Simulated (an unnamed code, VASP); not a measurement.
# Cross-check of Cu12C (Cu(111)-(r3xr3)R30-C, hcp site) between VASP and the unnamed code, part 3 of 3

Wanted: the spread between two codes on one cell, functional and k mesh. Of the first pair: The structure shown is the start of the unnamed-code relaxation below; VASP solves that cell, so the two are compared at the walk's first step.

VASP 6.6.1 and the unnamed code.

So far. Step 5 (unnamed code: relaxation, PBE): This is the run of step 2 again, met here at its other cell. Step 7 (Comparison): The forces differ by 19 meV/Å r.m.s., which is 67.1 % of the r.m.s. force of 0.029 eV/Å (both taken over all components). Where the cell holds vacuum, a pressure given here is an average over it and none of the material.

**9. The unnamed code: single point, RPBE**

Level of this step: the unnamed code beside VASP: Kohn-Sham DFT, plane waves, RPBE (unnamed code).

With cell and atoms fixed, the geometry can't cause a difference; cores, projectors, grids and the points listed under the comparison can.

The cell is taken from a series of runs on this material, whose earlier steps may have relaxed, scaled, displaced or heated it; both programs get it as it stands.

Input file input.yaml:

```yaml
crystal:
  lattice:
    - [4.4213289857, 0.0, 0.0]
    - [2.2106644929, 3.8289832201, 0.0]
    - [0.0, 0.0, 24.7782981627]
  atoms:
    - { symbol: Cu, position: [-1.7e-09, 0.0, 0.3430421228] }
    - { symbol: Cu, position: [0.333333335, 0.3333333317, 0.3430421228] }
    - { symbol: Cu, position: [0.6666666667, 0.6666666683, 0.3430421228] }
    - { symbol: Cu, position: [0.0, 0.6666666667, 0.4271574425] }
    - { symbol: Cu, position: [0.3333333333, 0.0, 0.4271574425] }
    - { symbol: Cu, position: [0.6666666667, 0.3333333333, 0.4271574425] }
    - { symbol: Cu, position: [0.0, 0.3333333333, 0.5108316745] }
    - { symbol: Cu, position: [0.3333333333, 0.6666666667, 0.5108316745] }
    - { symbol: Cu, position: [0.6666666667, 0.0, 0.513543334] }
    - { symbol: Cu, position: [0.0424858606, 0.0, 0.5991290306] }
    - { symbol: Cu, position: [0.2908474727, 0.3758191939, 0.5991290306] }
    - { symbol: Cu, position: [0.6666666667, 0.6241808061, 0.5991290306] }
    - { symbol: C, position: [0.6666666667, 1.0, 0.6291740732] }
kpoints:
  mp_grid: { grid: [18, 18, 1] }
hamiltonian:
  xc: rpbe
scf:
  occupations: { method: fermi_dirac, width: 0.05 }
  convergence: { dr2_threshold: 1.0e-09 }
  n_extra_bands: 26
efield:
  axis: 3
  dipole_correction: true
  ramp_position: 0.97
  ramp_width: 0.06
output:
  band_densities: [{ e_range: [-0.5, 0] }, { e_range: [0, 0.5] }]
  write_potential: true
  write_density: true
  volumetric_format: npy
```

On the command line:

```bash
$ dft run input.yaml --threads 4 --pin off --max-ram 12288MiB --backend cpu --events-out ev --progress --plain --runs-dir out
```

Numbers of over 12 decimals in the logs are rounded to 6 here.

Log:

```text
[...]
Crystal: 13 atoms, lattice volume = 419.477 Å³
Basis set: ecut = 420 eV, 8261 PW (Γ)
Bands: 142, of which v1, the nominal top of the filled ones, is band 116 counted from 1 (115 counted from 0)
Symmetry: 6 space group operations
[...]
k-points: 37 of 324 (time reversal used)
[...]
k-point 36: bands = [... 112 lower, 1.1077, 1.1129, 1.3438, 1.8080, 1.8080, 2.6741, 3.6093, 3.6093, ... 22 higher]
--- Band densities, each state counted as filled ---
  window                                       electrons  max residual (eV)  cut levels
  e_range: [-0.5, 0]                            2.376543             3.0e-6           0
  e_range: [0, 0.5]                             1.666667             7.6e-5           0
[key lines of the parts left out:]
SCF converged after 14 iterations
Free energy (F): -79811.119173 eV
Fermi energy:    2.679190 eV
Dipole field:    D = -0.027988 V/Å  (p = -0.064882 e·Å, saw-weighted, corrected)
Work function:   Φ+ = 5.3585 eV   Φ− = 4.6650 eV
```

The job ended after 2.1 min (4 threads of Arm Neoverse V1, shared host; peak memory 3 GiB).

**10. VASP: single point, RPBE**

The same cell, functional, mesh and smearing now go to VASP, with its own data sets.

Input file INCAR:

```
SYSTEM = Cu12C
PREC = Accurate
ENCUT = 520
EDIFF = 1E-06
NELM = 120
ISMEAR = -1
SIGMA = 0.05
LREAL = .FALSE.
ALGO = Normal
GGA = RP
NBANDS = 84
LASPH = .TRUE.
LORBIT = 11
LWAVE = .FALSE.
LCHARG = .FALSE.
ISIF = 2
LDIPOL = .TRUE.
IDIPOL = 3
DIPOL = 0.5 0.5 0.483
LVHAR = .TRUE.
GGA_COMPAT = .FALSE.
NELMDL = -8
KPAR = 4
```

Input file POSCAR:

```
Cu12C
1.0
    4.4213289857      0.0000000000      0.0000000000
    2.2106644929      3.8289832201      0.0000000000
    0.0000000000      0.0000000000     24.7782981627
Cu C
12 1
Direct
    0.9999999984      1.0000000000      0.3430421228
    0.3333333350      0.3333333317      0.3430421228
    0.6666666667      0.6666666683      0.3430421228
    0.0000000000      0.6666666667      0.4271574425
    0.3333333334      0.0000000000      0.4271574425
    0.6666666667      0.3333333333      0.4271574425
    0.0000000000      0.3333333333      0.5108316745
    0.3333333334      0.6666666667      0.5108316745
    0.6666666667      0.0000000000      0.5135433340
    0.0424858606      0.0000000000      0.5991290306
    0.2908474728      0.3758191939      0.5991290306
    0.6666666667      0.6241808061      0.5991290306
    0.6666666667      0.0000000000      0.6291740732
```

Input file KPOINTS:

```
Automatic mesh
0
Gamma
18 18 1
0 0 0
```

PAW data sets: Cu and C (PBE family, release 64).

On the command line:

```bash
$ mpirun -np 4 vasp_std
```

Log:

```text
[banner, memory and clock lines left out]
running    4 mpi-ranks, on    1 nodes
[...]
|                                                                             |
|               ----> ADVICE to this user running VASP <----                  |
|                                                                             |
|     You enforced a specific xc type in the INCAR file but a different       |
|     [... a line on the potential file left out ...]
|     I HOPE YOU KNOW WHAT YOU ARE DOING!                                     |
|                                                                             |

 LDA part: xc-table for (Slater+PW92), standard interpolation
 POSCAR, INCAR and KPOINTS ok, starting setup
[...]
entering main loop
       N       E                     dE             d eps       ncg     rms          rms(c)
DAV:   1     0.128070853134E+04    0.12807E+04   -0.57975E+04  6216   0.199E+03
DAV:   2     0.124687023813E+03   -0.11560E+04   -0.11162E+04  6216   0.434E+02
DAV:   3    -0.394315335546E+02   -0.16412E+03   -0.15443E+03  6840   0.211E+02
DAV:   4    -0.545176690320E+02   -0.15086E+02   -0.14150E+02  8820   0.687E+01
[...]
DAV:  32    -0.423363014901E+02   -0.43815E-05   -0.23273E-07  4048   0.432E-03    0.375E-04
DAV:  33    -0.423363026465E+02   -0.11564E-05   -0.68789E-08  4012   0.289E-03    0.229E-04
DAV:  34    -0.423363031787E+02   -0.53214E-06   -0.30130E-08  3856   0.158E-03
   1 F= -.42336303E+02 E0= -.42320442E+02  d E =-.317229E-01
```

From OUTCAR (step 10):

```text
  Total        8.5504291      8.5504291      3.5934458      0.0000000      0.0000000      0.0000000
  in kB       32.6580856     32.6580856     13.7250491      0.0000000      0.0000000      0.0000000
  external PRESSURE =      26.3470734 kB  Pullay stress =       0.0000000 kB

 POSITION                                       TOTAL-FORCE (eV/Angst)
 -----------------------------------------------------------------------------------
      4.42133      0.00000      8.50000        -0.023402     -0.000000     -0.217870
      2.21066      1.27633      8.50000         0.011701     -0.020267     -0.217870
      4.42133      2.55266      8.50000         0.011701      0.020267     -0.217870
      1.47378      2.55266     10.58423        -0.036647      0.063474      0.038843
      1.47378      0.00000     10.58423         0.073294     -0.000000      0.038843
      3.68444      1.27633     10.58423        -0.036647     -0.063474      0.038843
      0.73689      1.27633     12.65754        -0.000000     -0.000000      0.017235
      2.94755      2.55266     12.65754        -0.000000     -0.000000      0.017235
      2.94755      0.00000     12.72473        -0.000000     -0.000000      0.045258
      0.18784      0.00000     14.84540         0.100837      0.000000      0.044529
      2.11674      1.43901     14.84540        -0.050418      0.087327      0.044529
      4.32741      2.38998     14.84540        -0.050418     -0.087327      0.044529
      2.94755      0.00000     15.58986        -0.000000      0.000000      0.323764
 -----------------------------------------------------------------------------------
    total drift:                               -0.000002      0.000005     -0.002075

  FREE ENERGIE OF THE ION-ELECTRON SYSTEM (eV)
  ---------------------------------------------------
  free  energy   TOTEN  =       -42.3363031787 eV

  energy  without entropy=      -42.3045802321  energy(sigma->0) =      -42.32044171

[... 1 part as in an earlier step ...]

[... 2 further parts left out ...]
[key lines of the parts left out:]
E-fermi :  -0.4503
```

**11. Differences**

What differs besides the data sets and the points named for the pairs above, as far as they apply: the data sets hold 232 valence electrons in the unnamed code (on its default PAW (the set named soft_2) files) and 136 in VASP; the unnamed code makes its cores anew for this functional, VASP keeps those of its PBE data sets. Total energies have different zeros and are not compared.

The two programs side by side:

```csv
quantity,unnamed code,VASP,difference
"work function, lower of the two faces (eV)",4.67,4.64,+0.02
"work function, higher of the two faces (eV)",5.36,5.36,0.00
```

Where the cell holds vacuum, a pressure given here is an average over it and none of the material.

**12. What came out**

| Quantity | Value |
| --- | --- |
| r.m.s. force difference (single point, PBE, start cell, pair 1) | 2.2 % of the r.m.s. force |
| r.m.s. force difference (single point, PBE, relaxed atoms in a fixed cell, pair 2) | 19 meV/Å |
| difference in work function, lower of the two faces (single point, RPBE) | 0.025 eV |

The r.m.s. force difference is 19 meV/Å (single point, PBE, relaxed atoms in a fixed cell, pair 2), beyond the 12 meV/Å picked in this series as the mark of a large difference. The data sets hold unlike numbers of valence electrons (232 in the unnamed code and 136 in VASP), so part of the differences may come from the potentials. Single point, PBE, relaxed atoms in a fixed cell, pair 2, VASP with the data sets Cu_sv_GW and C and a cutoff of 610 eV: r.m.s. force difference goes from 19 to 1.4 meV/Å; the difference in work function, lower of the two faces goes from 0.023 to -0.0041 eV. Such differences can come from data sets, numerical settings and the points named under the comparisons, not from the functional's error against experiment.

[Lines on the potential files, build, host, timing and source positions are cut from VASP's logs without a mark.]

[Logs are printed without paths, hosts, clocks, repeated set-up lines and the standing remarks that a program may print on its own settings, such as how far it seeks lower states.]

[Hosts, paths, dates, database ids (printed as entryN), source tags and the programs' standing remarks are cut or masked in the printed files.]

[VASP runs that did not converge can be left out without a line of their own.]
